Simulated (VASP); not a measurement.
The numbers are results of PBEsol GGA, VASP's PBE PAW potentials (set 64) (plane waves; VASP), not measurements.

Gaps are without spin-orbit coupling.

Task: Order these relaxed crystals by band gap, smallest first: GaN, P6_3mc (186); HgF, I4/mmm (139); Si2N2O, Cmc2_1 (36); Fe2O3, R-3c (167).

Result: Fe2O3, R-3c (167) (0.38 eV), HgF, I4/mmm (139) (1.44 eV), GaN, P6_3mc (186) (1.91 eV), Si2N2O, Cmc2_1 (36) (4.92 eV)
